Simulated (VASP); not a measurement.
Here is a VASP 6.6.1 calculation.

Contents of INCAR:

```
PREC = Accurate ; ENCUT = 520
EDIFF = 1E-7 ; ISMEAR = 0
SIGMA = 0.01 ; LREAL = F
LASPH = T ; NELM = 60
ALGO = Normal ; ISIF = 2
LWAVE = F ; LCHARG = F
GGA = PE ; IVDW = 2
LORBIT = 10
```

File KPOINTS:

```
regular mesh
0
Gamma
  1 1 1
```

Contents of POSCAR:

```
GaHCl2
1.0
   12.0000000000      0.0000000000      0.0000000000
    0.0000000000     13.0000000000      0.0000000000
    0.0000000000      0.0000000000     11.0000000000
Cl Ga H
2 1 1
Direct
    0.3772458300      0.4980230800      0.4408545500
    0.6249208300      0.3841230800      0.5653272700
    0.5476958300      0.5167230800      0.4894000000
    0.6107791700      0.6191076900      0.4708636400
```

Potentials or basis: VASP PAW PBE potentials, release 64 (Cl, Ga_d, H).

Command:

```console
$ cat potpaw_PBE.64/Cl/POTCAR potpaw_PBE.64/Ga_d/POTCAR potpaw_PBE.64/H/POTCAR > POTCAR
$ mpirun -np 1 vasp_gam > vasp.out
```

Problem. What does it give for the Hirshfeld charges?

Solution. Cl -0.18; Ga +0.43; H -0.07 e.

Problem. What does it give for the dispersion energy per atom?

Solution. -0.005 eV.

Problem. What does it give for the largest force?

Solution. 0.241 eV/Å.

Problem. What does it give for the gap between the frontier levels?

Solution. 5.21 eV.

Forces in eV/Å, atoms in the order of the input:
```
Cl  -0.138 -0.010 -0.039
Cl   0.067 -0.112  0.057
Ga   0.120  0.207 -0.031
H   -0.049 -0.085  0.013
```

As with any semilocal functional, this PBE gap is likely too small.

Timing: the VASP run behind this (4 atoms in its input) took 1.8 min on one MPI rank of Intel Xeon Platinum 8488C (Sapphire Rapids). The host was shared with other jobs, which can slow a run.
